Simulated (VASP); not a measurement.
Calculation: r2SCAN meta-GGA, VASP's PBE PAW potentials (set 64) (plane waves; VASP).

VASP input:

File KPOINTS_OPT:
```
k-points along high-symmetry lines
6
Line-mode
Reciprocal
  0.000000   0.000000   0.000000 ! GAMMA
  0.000000   0.000000   0.500000 ! X

  0.000000   0.000000   0.500000 ! X
  0.250000   0.250000   0.250000 ! P

  0.250000   0.250000   0.250000 ! P
  0.000000   0.500000   0.000000 ! N

  0.000000   0.500000   0.000000 ! N
  0.000000   0.000000   0.000000 ! GAMMA

  0.000000   0.000000   0.000000 ! GAMMA
  0.500000   0.500000  -0.500000 ! M

  0.500000   0.500000  -0.500000 ! M
  0.294152   0.705848  -0.294152 ! S

 -0.294152   0.294152   0.294152 ! S_0
  0.000000   0.000000   0.000000 ! GAMMA

  0.000000   0.000000   0.500000 ! X
 -0.088305   0.088305   0.500000 ! R

  0.500000   0.500000  -0.088305 ! G
  0.500000   0.500000  -0.500000 ! M
```

INCAR:
```
# general
SYSTEM   =  HgBr
PREC     =  Accurate
ENCUT    =  400
LREAL    =  F
LASPH    =  T

# electronic loop
EDIFF    =  1E-7
NELM     =  100
ALGO     =  Normal
LMAXMIX  =  6
LMIXTAU  =  T

# smearing
ISMEAR   =  -5

# functional
METAGGA  =  R2SCAN

# ions
ISIF     =  2

# output
LWAVE    =  F
LCHARG   =  F
LORBIT   =  11
NEDOS    =  601

# other
LEFG     =  T
```

File POSCAR:
```
HgBr
1
   -2.3598539617     2.3598539617     5.6452888847
    2.3598539617    -2.3598539617     5.6452888847
    2.3598539617     2.3598539617    -5.6452888847
Hg Br
2 2
Direct
  0.8850052716   0.8850052716   0.0000000000
  0.1149947284   0.1149947284   0.0000000000
  0.6563549998   0.6563549998   0.0000000000
  0.3436450002   0.3436450002   0.0000000000
```

### KPOINTS
```
K-points
0
gamma
  8 8 8
```

POTCAR, in this order: Hg Br (PBE.64 set). Program: vasp_std.

Output

File OUTCAR:
```
 ion  position               nearest neighbor table
   1  0.885  0.885  0.000-   3 2.58   2 2.60
   2  0.115  0.115  0.000-   4 2.58   1 2.60
   3  0.656  0.656  0.000-   1 2.58
   4  0.344  0.344  0.000-   2 2.58
  LATTYP: Found a body centered tetragonal cell.
 ALAT       =     4.7197079234
 C/A-ratio  =     2.3922195934
 Subroutine PRICEL returns:
 Original cell was already a primitive cell.
 Subroutine GETGRP returns: Found 16 space group operations
The static configuration has the point symmetry D_4h.
The dynamic configuration has the point symmetry D_4h.
 Subroutine INISYM returns: Found 16 space group operations
 Subroutine IBZKPT returns following result:
 Found     59 irreducible k-points:

 Following reciprocal coordinates:
            Coordinates               Weight
  0.000000  0.000000  0.000000      1.000000
  0.125000 -0.000000  0.000000      8.000000
  0.250000 -0.000000  0.000000      8.000000
  0.375000  0.000000  0.000000      8.000000
  0.500000 -0.000000  0.000000      4.000000
  0.125000  0.125000  0.000000      8.000000
...
```

OSZICAR:
```
       N       E                     dE             d eps       ncg     rms          rms(c)
DAV:   1     0.109562069187E+03    0.10956E+03   -0.15578E+04  2714   0.121E+03
DAV:   2    -0.124780768351E+03   -0.23434E+03   -0.22954E+03  3148   0.308E+02
DAV:   3    -0.138637340130E+03   -0.13857E+02   -0.13815E+02  3169   0.746E+01
DAV:   4    -0.138745862572E+03   -0.10852E+00   -0.10847E+00  3029   0.691E+00
DAV:   5    -0.138746770051E+03   -0.90748E-03   -0.90738E-03  3295   0.595E-01    0.820E+00
DAV:   6    -0.130572717813E+03    0.81741E+01   -0.62710E+00  2924   0.320E+01    0.945E+00
DAV:   7    -0.127363857203E+03    0.32089E+01   -0.95072E-01  2714   0.825E+00    0.672E+00
DAV:   8    -0.129845812494E+03   -0.24820E+01   -0.92324E-01  2714   0.820E+00    0.145E+00
DAV:   9    -0.126948976613E+03    0.28968E+01   -0.83559E-01  2714   0.609E+00    0.542E-01
DAV:  10    -0.127010206039E+03   -0.61229E-01   -0.34560E-02  2756   0.148E+00    0.498E-01
DAV:  11    -0.127149562631E+03   -0.13936E+00   -0.27798E-02  2882   0.108E+00    0.306E-01
DAV:  12    -0.127233249990E+03   -0.83687E-01   -0.32728E-02  2805   0.142E+00    0.134E-01
DAV:  13    -0.127237796280E+03   -0.45463E-02   -0.46793E-03  2882   0.571E-01    0.655E-02
DAV:  14    -0.127237037778E+03    0.75850E-03   -0.15326E-03  2980   0.289E-01    0.638E-02
DAV:  15    -0.127238170548E+03   -0.11328E-02   -0.39443E-04  2868   0.157E-01    0.391E-02
DAV:  16    -0.127238166053E+03    0.44954E-05   -0.73231E-05  3071   0.756E-02    0.883E-03
DAV:  17    -0.127238225068E+03   -0.59015E-04   -0.20190E-05  2840   0.367E-02    0.701E-03
DAV:  18    -0.127238228260E+03   -0.31926E-05   -0.26916E-06  3253   0.149E-02    0.557E-03
DAV:  19    -0.127238238832E+03   -0.10571E-04   -0.70850E-06  2812   0.219E-02    0.214E-03
DAV:  20    -0.127238238818E+03    0.13392E-07   -0.57079E-07  3221   0.456E-03
   1 F= -.12723824E+03 E0= -.12723824E+03  d E =0.000000E+00
       N       E                     dE             ncg
```

File OUTCAR:
```
------------------------ aborting loop because EDIFF is reached ----------------------------------------
  FORCE on cell =-STRESS in cart. coord.  units (eV):
  Direction    XX          YY          ZZ          XY          YZ          ZX
  --------------------------------------------------------------------------------------
  Total        0.0391735      0.0391735      0.0377511      0.0000000      0.0000000      0.0000000
  in kB        0.4990983      0.4990983      0.4809770      0.0000000      0.0000000      0.0000000
  external PRESSURE =       0.4930578 kB  Pullay stress =       0.0000000 kB
  volume of cell :      125.75
      direct lattice vectors                 reciprocal lattice vectors
    -2.359853962  2.359853962  5.645288885     0.000000000  0.211877518  0.088569427
     2.359853962 -2.359853962  5.645288885     0.211877518  0.000000000  0.088569427
     2.359853962  2.359853962 -5.645288885     0.211877518  0.211877518  0.000000000
 POSITION                                       TOTAL-FORCE (eV/Angst)
 -----------------------------------------------------------------------------------
      0.00000      0.00000      9.99222        -0.000000     -0.000000      0.012593
      0.00000      0.00000      1.29836         0.000000      0.000000     -0.012593
      0.00000      0.00000      7.41063        -0.000000     -0.000000      0.017851
      0.00000      0.00000      3.87995         0.000000      0.000000     -0.017851
 -----------------------------------------------------------------------------------
    total drift:                                0.000000     -0.000000      0.000000
  FREE ENERGIE OF THE ION-ELECTRON SYSTEM (eV)
  ---------------------------------------------------
  free  energy   TOTEN  =      -127.2382388184 eV

  energy  without entropy=     -127.2382388184  energy(sigma->0) =     -127.23823882

 total charge

# of ion       s       p       d       tot
------------------------------------------
    1        0.800   0.241   9.375  10.416
    2        0.800   0.241   9.375  10.416
    3        1.613   3.243   0.015   4.871
    4        1.613   3.243   0.015   4.871
--------------------------------------------------
tot          4.826   6.968  18.780  30.574
```
(Selected blocks of OUTCAR.)

The structure comes from a computed database's HgBr entry (I4/mmm); how it stands against other phases isn't given here. It was relaxed first.
